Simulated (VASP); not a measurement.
Calculation: PBE GGA, VASP's PBE PAW potentials (set 64) (plane waves; VASP).

The input files of a VASP run:

**KPOINTS**
```
Automatic mesh
0
Gamma
7 7 7
0 0 0
```

POSCAR:
```
Al3Sc
8.20
  0.5000000000   0.0000000000   0.0000000000
  0.0000000000   0.5000000000   0.0000000000
  0.0000000000   0.0000000000   0.5000000000
Sc Al
1 3
Cartesian
  0.0000000000   0.0000000000   0.0000000000
  0.0000000000   0.2500000000   0.2500000000
  0.2500000000   0.0000000000   0.2500000000
  0.2500000000   0.2500000000   0.0000000000
```

INCAR:
```
SYSTEM = Al3Sc
PREC = Accurate
ENCUT = 400
EDIFF = 1E-6
NELM = 100
ALGO = VeryFast
LREAL = .FALSE.
LASPH = .TRUE.
ISMEAR = 1
SIGMA = 0.1
GGA = PE
LMAXMIX = 4
LWAVE = .FALSE.
LCHARG = .FALSE.
ISIF = 2
```

POTCAR, in this order: Sc_sv Al (PBE.64 set). Program: vasp_std.

The resulting files:

File OSZICAR:
```
...
RMM:  12     0.692319655593E+02    0.35301E+00    0.39468E+00  1051   0.590E+00    0.235E+01
RMM:  13     0.767475993093E+02    0.75156E+01   -0.18035E+02  1120   0.165E+02    0.472E+01
RMM:  14     0.796990909806E+02    0.29515E+01   -0.42939E+01  1056   0.888E+01    0.971E+00
RMM:  15     0.812742097641E+02    0.15751E+01   -0.64613E+00  1019   0.371E+01    0.766E+00
RMM:  16     0.814523004444E+02    0.17809E+00   -0.19804E+00   897   0.840E+00    0.345E+00
RMM:  17     0.813734807288E+02   -0.78820E-01   -0.76137E-01   910   0.699E+00    0.105E+00
RMM:  18     0.813309599842E+02   -0.42521E-01   -0.42748E-01   987   0.478E+00    0.724E-01
RMM:  19     0.813073533585E+02   -0.23607E-01   -0.32705E-01   909   0.313E+00    0.461E-01
RMM:  20     0.812958461621E+02   -0.11507E-01   -0.12081E-01  1023   0.140E+00    0.391E-01
RMM:  21     0.812891594040E+02   -0.66868E-02   -0.93585E-02   953   0.131E+00    0.109E-01
RMM:  22     0.812845362907E+02   -0.46231E-02   -0.46299E-02  1028   0.846E-01    0.662E-02
RMM:  23     0.812800907408E+02   -0.44455E-02   -0.44665E-02   958   0.588E-01    0.573E-02
RMM:  24     0.812781933060E+02   -0.18974E-02   -0.19401E-02  1013   0.433E-01    0.132E-02
RMM:  25     0.812762317787E+02   -0.19615E-02   -0.18545E-02   972   0.282E-01    0.361E-02
RMM:  26     0.812749781416E+02   -0.12536E-02   -0.11104E-02   981   0.256E-01    0.253E-02
RMM:  27     0.812735548320E+02   -0.14233E-02   -0.12867E-02   978   0.202E-01    0.331E-02
RMM:  28     0.812724162900E+02   -0.11385E-02   -0.10344E-02   818   0.167E-01    0.624E-02
RMM:  29     0.812713675902E+02   -0.10487E-02   -0.10157E-02   858   0.165E-01    0.573E-02
RMM:  30     0.812705416179E+02   -0.82597E-03   -0.79308E-03   949   0.142E-01    0.522E-02
RMM:  31     0.812697936985E+02   -0.74792E-03   -0.70241E-03   762   0.112E-01    0.656E-02
RMM:  32     0.812692623017E+02   -0.53140E-03   -0.52134E-03   775   0.102E-01    0.644E-02
RMM:  33     0.812687269558E+02   -0.53535E-03   -0.45731E-03  1045   0.194E-01    0.141E-01
RMM:  34     0.812682534038E+02   -0.47355E-03   -0.36761E-03  1068   0.175E-01    0.212E-01
RMM:  35     0.812679186946E+02   -0.33471E-03   -0.28085E-03  1019   0.111E-01    0.244E-01
RMM:  36     0.812677704572E+02   -0.14824E-03   -0.21237E-03   874   0.908E-02    0.227E-01
RMM:  37     0.812678391404E+02    0.68683E-04   -0.20057E-03  1059   0.211E-01    0.138E-01
RMM:  38     0.812677467880E+02   -0.92352E-04   -0.14541E-03  1050   0.116E-01    0.942E-02
RMM:  39     0.812676642763E+02   -0.82512E-04   -0.10653E-03  1016   0.977E-02    0.639E-02
RMM:  40     0.812675884392E+02   -0.75837E-04   -0.91938E-04  1021   0.975E-02    0.275E-02
RMM:  41     0.812674963683E+02   -0.92071E-04   -0.90513E-04   798   0.528E-02    0.236E-02
RMM:  42     0.812674382920E+02   -0.58076E-04   -0.58539E-04   779   0.468E-02    0.180E-02
RMM:  43     0.812673848636E+02   -0.53428E-04   -0.51911E-04   673   0.399E-02    0.213E-02
RMM:  44     0.812673445881E+02   -0.40275E-04   -0.40338E-04   634   0.361E-02    0.190E-02
RMM:  45     0.812673069732E+02   -0.37615E-04   -0.37778E-04   664   0.336E-02    0.141E-02
RMM:  46     0.812672798455E+02   -0.27128E-04   -0.29092E-04   886   0.486E-02    0.162E-03
RMM:  47     0.812672478960E+02   -0.31949E-04   -0.31939E-04   631   0.338E-02    0.335E-03
RMM:  48     0.812672255571E+02   -0.22339E-04   -0.22318E-04   605   0.291E-02    0.207E-03
RMM:  49     0.812671965140E+02   -0.29043E-04   -0.29127E-04   643   0.287E-02    0.139E-03
RMM:  50     0.812671769093E+02   -0.19605E-04   -0.19584E-04   608   0.271E-02    0.175E-03
RMM:  51     0.812671547773E+02   -0.22132E-04   -0.22112E-04   629   0.283E-02    0.284E-03
RMM:  52     0.812671354253E+02   -0.19352E-04   -0.19413E-04   605   0.274E-02    0.160E-03
RMM:  53     0.812671169341E+02   -0.18491E-04   -0.18505E-04   527   0.216E-02    0.157E-03
RMM:  54     0.812670994001E+02   -0.17534E-04   -0.17536E-04   500   0.211E-02    0.155E-03
RMM:  55     0.812670818237E+02   -0.17576E-04   -0.17575E-04   478   0.212E-02    0.161E-03
RMM:  56     0.812670649898E+02   -0.16834E-04   -0.16834E-04   460   0.212E-02    0.143E-03
RMM:  57     0.812670485154E+02   -0.16474E-04   -0.16476E-04   485   0.206E-02    0.123E-03
RMM:  58     0.812670323695E+02   -0.16146E-04   -0.16150E-04   434   0.198E-02    0.120E-03
RMM:  59     0.812670161551E+02   -0.16214E-04   -0.16215E-04   428   0.185E-02    0.122E-03
RMM:  60     0.812670005115E+02   -0.15644E-04   -0.15643E-04   412   0.184E-02    0.128E-03
RMM:  61     0.812669849725E+02   -0.15539E-04   -0.15537E-04   430   0.179E-02    0.842E-04
RMM:  62     0.812669695660E+02   -0.15406E-04   -0.15409E-04   415   0.182E-02    0.832E-04
RMM:  63     0.812669541715E+02   -0.15395E-04   -0.15393E-04   422   0.176E-02    0.630E-04
RMM:  64     0.812669390500E+02   -0.15122E-04   -0.15121E-04   428   0.193E-02    0.633E-04
RMM:  65     0.812669237985E+02   -0.15251E-04   -0.15249E-04   385   0.178E-02    0.604E-04
RMM:  66     0.812669089018E+02   -0.14897E-04   -0.14895E-04   396   0.179E-02    0.723E-04
RMM:  67     0.812668936933E+02   -0.15208E-04   -0.15209E-04   386   0.176E-02    0.570E-04
RMM:  68     0.812668788591E+02   -0.14834E-04   -0.14830E-04   389   0.165E-02    0.365E-04
RMM:  69     0.812668640048E+02   -0.14854E-04   -0.14855E-04   387   0.170E-02    0.314E-04
RMM:  70     0.812668494728E+02   -0.14532E-04   -0.14531E-04   363   0.166E-02    0.358E-04
RMM:  71     0.812668347493E+02   -0.14724E-04   -0.14724E-04   385   0.179E-02    0.302E-04
RMM:  72     0.812668203429E+02   -0.14406E-04   -0.14405E-04   381   0.170E-02    0.322E-04
RMM:  73     0.812668059565E+02   -0.14386E-04   -0.14387E-04   401   0.174E-02    0.371E-04
RMM:  74     0.812667916206E+02   -0.14336E-04   -0.14338E-04   393   0.167E-02    0.400E-04
RMM:  75     0.812667773021E+02   -0.14319E-04   -0.14321E-04   395   0.169E-02    0.506E-04
RMM:  76     0.812667631298E+02   -0.14172E-04   -0.14173E-04   373   0.174E-02    0.533E-04
RMM:  77     0.812667488953E+02   -0.14235E-04   -0.14230E-04   380   0.186E-02    0.567E-04
RMM:  78     0.812667348710E+02   -0.14024E-04   -0.14024E-04   387   0.184E-02    0.591E-04
RMM:  79     0.812667207939E+02   -0.14077E-04   -0.14077E-04   343   0.163E-02    0.555E-04
RMM:  80     0.812667068541E+02   -0.13940E-04   -0.13942E-04   355   0.172E-02    0.538E-04
RMM:  81     0.812666929139E+02   -0.13940E-04   -0.13943E-04   341   0.169E-02    0.524E-04
RMM:  82     0.812666791041E+02   -0.13810E-04   -0.13818E-04   337   0.158E-02    0.589E-04
RMM:  83     0.812666652896E+02   -0.13814E-04   -0.13822E-04   331   0.155E-02    0.450E-04
RMM:  84     0.812666515742E+02   -0.13715E-04   -0.13720E-04   318   0.154E-02    0.435E-04
RMM:  85     0.812666379556E+02   -0.13619E-04   -0.13618E-04   324   0.153E-02    0.493E-04
RMM:  86     0.812666243295E+02   -0.13626E-04   -0.13626E-04   314   0.147E-02    0.535E-04
RMM:  87     0.812666108728E+02   -0.13457E-04   -0.13456E-04   311   0.153E-02    0.485E-04
RMM:  88     0.812665973548E+02   -0.13518E-04   -0.13516E-04   301   0.150E-02    0.475E-04
RMM:  89     0.812665840441E+02   -0.13311E-04   -0.13310E-04   302   0.156E-02    0.517E-04
RMM:  90     0.812665706389E+02   -0.13405E-04   -0.13402E-04   305   0.146E-02    0.527E-04
RMM:  91     0.812665574739E+02   -0.13165E-04   -0.13169E-04   292   0.142E-02    0.529E-04
RMM:  92     0.812665441762E+02   -0.13298E-04   -0.13300E-04   292   0.151E-02    0.543E-04
RMM:  93     0.812665311359E+02   -0.13040E-04   -0.13043E-04   298   0.141E-02    0.567E-04
RMM:  94     0.812665179710E+02   -0.13165E-04   -0.13171E-04   310   0.145E-02    0.657E-04
RMM:  95     0.812665050339E+02   -0.12937E-04   -0.12938E-04   307   0.147E-02    0.646E-04
RMM:  96     0.812664920123E+02   -0.13022E-04   -0.13021E-04   301   0.151E-02    0.644E-04
RMM:  97     0.812664791734E+02   -0.12839E-04   -0.12838E-04   299   0.150E-02    0.686E-04
RMM:  98     0.812664662719E+02   -0.12901E-04   -0.12904E-04   281   0.142E-02    0.747E-04
RMM:  99     0.812664535565E+02   -0.12715E-04   -0.12716E-04   297   0.147E-02    0.724E-04
RMM: 100     0.812664407822E+02   -0.12774E-04   -0.12774E-04   282   0.140E-02
   1 F= 0.81266441E+02 E0= 0.81268271E+02  d E =-.549005E-02
```

**OUTCAR**
```
------------------------ aborting loop EDIFF was not reached (unconverged)  ----------------------------
  FORCE on cell =-STRESS in cart. coord.  units (eV):
  Direction    XX          YY          ZZ          XY          YZ          ZX
  --------------------------------------------------------------------------------------
  Total       -4.2402997     -4.2402997     -4.2402997     -0.0000000      0.0000000      0.0000000
  in kB      -98.5724529    -98.5724529    -98.5724529     -0.0000000      0.0000000      0.0000000
  external PRESSURE =     -98.5724529 kB  Pullay stress =       0.0000000 kB
  volume of cell :       68.92
      direct lattice vectors                 reciprocal lattice vectors
     4.100000000  0.000000000  0.000000000     0.243902439  0.000000000  0.000000000
     0.000000000  4.100000000  0.000000000     0.000000000  0.243902439  0.000000000
     0.000000000  0.000000000  4.100000000     0.000000000  0.000000000  0.243902439
 POSITION                                       TOTAL-FORCE (eV/Angst)
 -----------------------------------------------------------------------------------
      0.00000      0.00000      0.00000         0.000000      0.000000      0.000000
      0.00000      2.05000      2.05000         0.000000      0.000000      0.000000
      2.05000      0.00000      2.05000         0.000000      0.000000      0.000000
      2.05000      2.05000      0.00000         0.000000      0.000000      0.000000
 -----------------------------------------------------------------------------------
    total drift:                               -0.000000     -0.000000     -0.000000
  FREE ENERGIE OF THE ION-ELECTRON SYSTEM (eV)
  ---------------------------------------------------
  free  energy   TOTEN  =        81.2664407822 eV

  energy  without entropy=       81.2719308275  energy(sigma->0) =       81.26827080
```
(Selected blocks of OUTCAR.)

File stdout:
```
...
WARNING in EDDRMM: call to ZHEGV failed, returncode =   8  4      3
RMM:  84     0.812666515742E+02   -0.13715E-04   -0.13720E-04   318   0.154E-02    0.435E-04
RMM:  85     0.812666379556E+02   -0.13619E-04   -0.13618E-04   324   0.153E-02    0.493E-04
RMM:  86     0.812666243295E+02   -0.13626E-04   -0.13626E-04   314   0.147E-02    0.535E-04
RMM:  87     0.812666108728E+02   -0.13457E-04   -0.13456E-04   311   0.153E-02    0.485E-04
RMM:  88     0.812665973548E+02   -0.13518E-04   -0.13516E-04   301   0.150E-02    0.475E-04
WARNING in EDDRMM: call to ZHEGV failed, returncode =   6  3     12
RMM:  89     0.812665840441E+02   -0.13311E-04   -0.13310E-04   302   0.156E-02    0.517E-04
RMM:  90     0.812665706389E+02   -0.13405E-04   -0.13402E-04   305   0.146E-02    0.527E-04
RMM:  91     0.812665574739E+02   -0.13165E-04   -0.13169E-04   292   0.142E-02    0.529E-04
RMM:  92     0.812665441762E+02   -0.13298E-04   -0.13300E-04   292   0.151E-02    0.543E-04
RMM:  93     0.812665311359E+02   -0.13040E-04   -0.13043E-04   298   0.141E-02    0.567E-04
RMM:  94     0.812665179710E+02   -0.13165E-04   -0.13171E-04   310   0.145E-02    0.657E-04
RMM:  95     0.812665050339E+02   -0.12937E-04   -0.12938E-04   307   0.147E-02    0.646E-04
RMM:  96     0.812664920123E+02   -0.13022E-04   -0.13021E-04   301   0.151E-02    0.644E-04
WARNING in EDDRMM: call to ZHEGV failed, returncode =   8  4     12
RMM:  97     0.812664791734E+02   -0.12839E-04   -0.12838E-04   299   0.150E-02    0.686E-04
RMM:  98     0.812664662719E+02   -0.12901E-04   -0.12904E-04   281   0.142E-02    0.747E-04
RMM:  99     0.812664535565E+02   -0.12715E-04   -0.12716E-04   297   0.147E-02    0.724E-04
RMM: 100     0.812664407822E+02   -0.12774E-04   -0.12774E-04   282   0.140E-02

 -----------------------------------------------------------------------------
|                                                                             |
|           W    W    AA    RRRRR   N    N  II  N    N   GGGG   !!!           |
|           W    W   A  A   R    R  NN   N  II  NN   N  G    G  !!!           |
|           W    W  A    A  R    R  N N  N  II  N N  N  G       !!!           |
|           W WW W  AAAAAA  RRRRR   N  N N  II  N  N N  G  GGG   !            |
|           WW  WW  A    A  R   R   N   NN  II  N   NN  G    G                |
|           W    W  A    A  R    R  N    N  II  N    N   GGGG   !!!           |
|                                                                             |
|     The electronic self-consistency was not achieved in the given           |
|     number of steps (NELM). The forces and other quantities evaluated       |
|     might not be reliable so examine the results carefully. If you find     |
|     spurious results, we suggest increasing NELM, if you were close to      |
|     convergence or switching to a different ALGO or adjusting the           |
|     density mixing parameters otherwise.                                    |
|                                                                             |
 -----------------------------------------------------------------------------

   1 F= 0.81266441E+02 E0= 0.81268271E+02  d E =-.549005E-02
```

Convergence was not reached, and the energy near +81 eV is not close to the ground state's, though it changes little in the last steps: RMM-DIIS settled on wrong bands, with Sc semicore states missing at some k-points. The energy and pressure are therefore meaningless, and more steps of the same kind are no cure. The zero forces follow from symmetry alone.

The compound is Al3Sc in the L1_2 structure. The cell was not relaxed at this level. The run is one of a series of settings (ALGO = VeryFast against the base run), some of them coarse on purpose.
